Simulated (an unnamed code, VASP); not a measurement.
# Cross-check of Mo2N between VASP and the unnamed code, part 2 of 2

One calculation is typed for both programs; each brings its own data sets. How far apart do they land? The cell is taken from a series of runs on this material, whose earlier steps may have relaxed, scaled, displaced or heated it; both programs get it as it stands.

VASP 6.6.1 and the unnamed code.

So far: Starting point; VASP: zone-centre phonons, PBE.

## (3) the unnamed code: zone-centre phonons, PBE

Level of this step: the unnamed code beside VASP: Kohn-Sham DFT, plane waves, PBE (unnamed code).

The unnamed code runs on its PAW soft_1 files.

The same cell, functional, mesh and smearing now go to the unnamed code, which takes its cutoff from its data sets.

Contents of input.yaml:

```yaml
crystal:
  lattice:
    - [2.857168351, 0.0, 0.0]
    - [-1.4285841755, 2.4258631126, 0.0]
    - [0.0, 0.0, 28.6]
  atoms:
    - { symbol: "N", position: [0.0, 0.0, 0.3496503497] }
    - { symbol: Mo, position: [0.33638993, 0.67277986, 0.3971241927] }
    - { symbol: Mo, position: [0.66361007, 0.32722014, 0.3021765067] }
  periodic: [true, true, false]
kpoints:
  mp_grid: { grid: [18, 18, 1] }
hamiltonian:
  xc: pbe
  pseudopotentials: { kind: paw, paw: { folder: soft_1 } }
scf:
  occupations: { method: methfessel_paxton, width: 0.2 }
output:
  eigenvalues: true
phonons:
  method: dfpt
```

Command:

```bash
dft run input.yaml --threads 4 --pin off --max-ram 16384MiB --backend cpu --events-out ev --progress --plain --runs-dir out
```

Numbers of over 12 decimals in the logs are rounded to 6 here.

Output:

```text
Warning: crystal.symmetry: narrowed to the stabiliser of the run's FFT grids — unitary ops 4 → 2. A phonons.method: dfpt run fills in the rows of the dynamical matrix that it does not solve by its symmetry operations, which is exact only for operations that map its FFT grids onto themselves: filled in by any other, the frequencies could depend on the order in which like atoms are typed, or, by more than the grids' own error, on where the crystal sits among the grids' points. Excluded: 2 operations. The run can therefore solve more perturbations, solve them on more k-points, or both, and cost more. [rest of the remark cut]
Engine: dft, aarch64-unknown-linux-gnu
Pseudopotentials: kind: paw
Pseudopotential: N, paw, valence charge 5, recommended cutoff 420 eV (normal), soft_1/N.paw
Pseudopotential: Mo, paw, valence charge 14, recommended cutoff 420 eV (normal), soft_1/Mo.paw
Functional definition: PBE
  parameter kappa = 0.804
  parameter beta = 0.066725
  exchange = pbe_x(kappa = kappa, mu = beta*pi^2/3)
  correlation = pbe_c(beta = beta)
Crystal: 3 atoms, lattice volume = 198.229 Å³
Basis set: ecut = 420 eV, 3911 PW (Γ), exchange–correlation on 40×40×384 points (8 copies of the dense FFT grid, shifted against one another)
Bands: 21, of which v1, the nominal top of the filled ones, is band 17 counted from 1 (16 counted from 0)
Symmetry: 4 space group operations
k-points: 91 of 324 (irreducible under 2 space group operations, time reversal used)
Non-local potential: N, projectors of the file, l = 0: 2, l = 1: 2, l = 2: 1
Non-local potential: Mo, projectors of the file, l = 0: 3, l = 1: 2, l = 2: 2, l = 3: 1
PAW form: soft (Blöchl's): semilocal exchange-correlation on the pseudo side does not see the compensation charge
PAW one-centre angular grid: N, 110 points (default); XC on 64 Gauss nodes
PAW one-centre angular grid: Mo, 590 points (default); XC on 64 Gauss nodes
Initial density: superposition of atomic densities (neutral atoms: chi_scale 0, normalization atom)
Initial wavefunctions: pseudopotential atomic-orbital guess
Functional: x = pbe(κ = 0.804, μ = 0.219515), c = pbe(β = 0.066725)
SCF iter   1: F=—  HF=-10297.623157 eV  |F-HF|=—  |Δ(HF+E_count)|=         —  Δρ=7.65e-2  dr2=1.59e1  ethr=3.10e-3  ⟨swp⟩=12.4  Hψ=34120  notcnv=0
automatic band count: the SCF goes on with 25 bands, as 21 were too few: they end inside the smearing window of the response
preconditioner: auto → LDOS  [metal: Δε(μ)=0.011 eV  Ē_g=9.832 eV  σ=0.200 eV  W_gap=0.05  n_scr=18 (ndim 8)  ℏωp=10.9 eV  f_vac=0.734  D(μ)=2.17/eV (n_scr^D=12)  β→1.0]
SCF iter   2: F=—  HF=-10294.904850 eV  |F-HF|=—  |Δ(HF+E_count)|=    2.72e0  S|Δr|=    0.00e0  Δρ=5.16e-2  dr2=5.14e0  ethr=3.10e-3  ⟨swp⟩=5.2  Hψ=7932  notcnv=0  defer=163
SCF iter   3: F=—  HF=-10293.914822 eV  |F-HF|=—  |Δ(HF+E_count)|=   9.90e-1  S|Δr|=    0.00e0  Δρ=7.71e-3  dr2=1.56e-1  ethr=3.10e-3  ⟨swp⟩=3.6  Hψ=6358  notcnv=0  defer=149
SCF iter   4: F=—  HF=-10293.889582 eV  |F-HF|=—  |Δ(HF+E_count)|=   2.52e-2  S|Δr|=    0.00e0  Δρ=1.55e-3  dr2=3.43e-3  ethr=4.71e-4  ⟨swp⟩=3.7  Hψ=5578  notcnv=0  defer=157
SCF iter   5: F=—  HF=-10293.889007 eV  |F-HF|=—  |Δ(HF+E_count)|=   5.75e-4  S|Δr|=    0.00e0  Δρ=4.14e-4  dr2=3.21e-4  ethr=1.04e-5  ⟨swp⟩=4.4  Hψ=5456  notcnv=0  defer=157
SCF iter   6: F=—  HF=-10293.889114 eV  |F-HF|=—  |Δ(HF+E_count)|=   1.07e-4  S|Δr|=    0.00e0  Δρ=1.01e-4  dr2=2.59e-5  ethr=9.74e-7  ⟨swp⟩=3.4  Hψ=4187  notcnv=0  defer=157
SCF iter   7: F=—  HF=-10293.889124 eV  |F-HF|=—  |Δ(HF+E_count)|=   1.00e-5  S|Δr|=    0.00e0  Δρ=1.74e-5  dr2=1.67e-6  ethr=7.85e-8  ⟨swp⟩=3.4  Hψ=4171  notcnv=0  defer=157
SCF iter   8: F=—  HF=-10293.889276 eV  |F-HF|=—  |Δ(HF+E_count)|=   1.52e-4  S|Δr|=    0.00e0  Δρ=9.87e-6  dr2=2.01e-7  ethr=5.07e-9  ⟨swp⟩=3.6  Hψ=4582  notcnv=0  defer=157
SCF iter   9: F=—  HF=-10293.889276 eV  |F-HF|=—  |Δ(HF+E_count)|=  4.18e-10  S|Δr|=    0.00e0  Δρ=2.88e-6  dr2=3.22e-8  ethr=6.10e-10  ⟨swp⟩=3.8  Hψ=4901  notcnv=0  defer=157
SCF iter  10: F=—  HF=-10293.889276 eV  |F-HF|=—  |Δ(HF+E_count)|=   3.81e-8  S|Δr|=    0.00e0  Δρ=8.71e-7  dr2=1.54e-9  ethr=9.75e-11  ⟨swp⟩=3.8  Hψ=4569  notcnv=0  defer=157
SCF iter  11: F=—  HF=-10293.889276 eV  |F-HF|=—  |Δ(HF+E_count)|=   6.04e-9  S|Δr|=    0.00e0  Δρ=1.67e-7  dr2=4.06e-11  ethr=4.68e-12  ⟨swp⟩=4.1  Hψ=5114  notcnv=0  defer=157
SCF iter  12: F=-10293.889276 eV  HF=-10293.889276 eV  |F-HF|=5.46e-11  |Δ(HF+E_count)|=   1.36e-9  S|Δr|=    0.00e0  Δρ=4.57e-8  dr2=3.47e-12  ethr=1.00e-12  ⟨swp⟩=25.5  Hψ=21329  notcnv=0
SCF 1 converged in 12 iterations: F = -10293.889276 eV  dr2 = 3.47e-12
  greatest PAW one-centre occupation: 0.999 electrons in one spin orbital (limit 2), on the Mo atom at site 2 (counted from 0), in its partial waves of l = 0
DFPT response loops at Γ: preconditioner auto → none (partly filled bands, converged f_vac=0.743); β = 0.50; Broyden in place of MSR1
SCF converged after 12 iterations
Stability not checked: this state was not tested for a lower state beside it, because cold or Methfessel-Paxton smearing, or corrected tetrahedra, fill the levels in a way that the test cannot read (fill_not_monotonic; see scf.lower_state_search)
Free energy (F): -10293.889276 eV
Harris-Foulkes:  -10293.889276 eV  (|F-HF|=5.46e-11)
Internal energy: -10293.887160 eV  (E = F + TS)
E sigma→0 (E₀):  -10293.888747 eV
Entropy (-TS):   -0.002116 eV (-0.705 meV/atom)
Fermi energy:    -5.002209 eV
--- Per-component energies (eV) ---
  E_band       = -927.591457
  E_kinetic    = 970.394095
  E_local      = -81604.038057  (includes V_loc(G=0)·N_el)
  E_nonlocal   = 333.052994
  E_hartree    = 40111.610072
  E_xc         = -409.039236
  E_vxc        = -510.986085  (∫ρ·V_xc dr)
  E_paw        = -6551.585743  (= ΣΔE_a)
  E_vpaw       = -339.235597  (= ΣTr[D̂ρ^β])
  E_aug_tail   = 0.000989  (compensation charges beyond the density's cutoff)
  E_ewald      = 36855.717728
  E_smearing   = -0.002116  (= −TS)
  E_closure    = -0.000000  (closes the sum)
  Σ components = -10293.889276   (vs F -10293.889276, Δ=0.00e0)
--- Band table (eV; the first three rows and the last of 91) ---
  k-point 0: bands = [... 13 lower, -6.4526, -6.1094, -6.0537, -5.8908, -5.2302, -4.7457, -4.4109, -4.3610, ... 4 higher]
  k-point 1: bands = [... 13 lower, -6.3666, -6.3518, -6.0225, -5.9483, -5.2955, -4.8531, -4.5060, -4.2211, ... 4 higher]
  k-point 2: bands = [... 13 lower, -6.8687, -6.2637, -6.0544, -5.8750, -5.2119, -4.9533, -4.5845, -4.0183, ... 4 higher]
  k-point 90: bands = [... 13 lower, -6.8489, -6.5731, -6.1688, -4.8814, -3.8353, -3.3816, -2.6147, -2.1148, ... 4 higher]
  ° read free of the cell's end (the report's vacuum.weakly_bound_levels)
--- Phonons (Γ-DFPT): 9 representative perturbations + reference, on 91 of 324 k-points (Σ response iterations 48) ---
  ASR residual: 2.545e-5 → 0.000e0 eV/Å²; symmetrization residual: 6.596e-6 eV/Å²
  The last average, over the group as it would stand without the narrowing to the FFT grids, took up to 1.526e-6 eV/Å² of the zone centre's force constants
  ASR residual per site (eV/Å²): 2.54e-5 2.14e-5 2.05e-5
  Γ frequencies (cm⁻¹): 0.00 0.00 0.00 117.20 124.64 181.68 206.34 232.17 607.50
  non-analytic LO–TO correction: not included (Born effective charges unavailable; polar crystals: no LO–TO splitting at Γ)
```

Elapsed: 2.3 min, on 4 threads of Arm Neoverse V1, shared host; peak memory 1.2 GiB.

In the SCF lines HF is the Harris–Foulkes energy and dr2 the Hartree energy of the density residual, in eV; the loop may stop once dr2 is under the threshold and the program's other checks hold. Hψ counts applications of the Hamiltonian.

## (4) Side by side

Known differences besides the potentials themselves: the unnamed code cuts the interaction across the vacuum, VASP repeats the sheet without a dipole correction; the cutoff is 420 eV in the unnamed code and 600 eV in VASP. Total energies have different zeros and are not compared.

Compared:

```
             quantity  unnamed  VASP  difference
optical mode 1 (cm⁻¹)   117.2  117.6     -0.36 %
optical mode 2 (cm⁻¹)   124.6  125.2     -0.44 %
optical mode 3 (cm⁻¹)   181.7  183.0     -0.72 %
optical mode 4 (cm⁻¹)   206.3  210.0     -1.74 %
optical mode 5 (cm⁻¹)   232.2  234.0     -0.78 %
optical mode 6 (cm⁻¹)   607.5  608.8     -0.22 %
```

Modes are paired by rising frequency, not by their patterns, so a pair may set unlike modes beside each other; they are those without the splitting of longitudinal modes. Where the cell holds vacuum, a pressure given here is an average over it and none of the material.

## (5) Outcome

```yaml
r_m_s_difference_of_the_optical_zone_centre_modes_each_program_s_sorted_by_frequency_zone_centre_phonons_pbe: 1.9 cm⁻¹
difference_in_optical_mode_4_zone_centre_phonons_pbe: -1.7 %
```

What this shows: The r.m.s. difference of the optical zone-centre modes, each program's sorted by frequency is 1.9 cm⁻¹ (zone-centre phonons, PBE). Among the rows given in per cent, the largest difference of the zone-centre phonons, PBE pair is in optical mode 4, -1.7 %. Such differences can come from data sets, numerical settings and the points named under the comparisons, not from the functional's error against experiment.

[Lines on the potential files, build, host, timing and source positions are cut from VASP's logs without a mark.]

[Logs are printed without paths, hosts, clocks, repeated set-up lines and the standing remarks that a program may print on its own settings, such as how far it seeks lower states.]

[Hosts, paths, dates, database ids (printed as entryN), source tags and the programs' standing remarks are cut or masked in the printed files.]

[VASP runs that did not converge can be left out without a line of their own.]
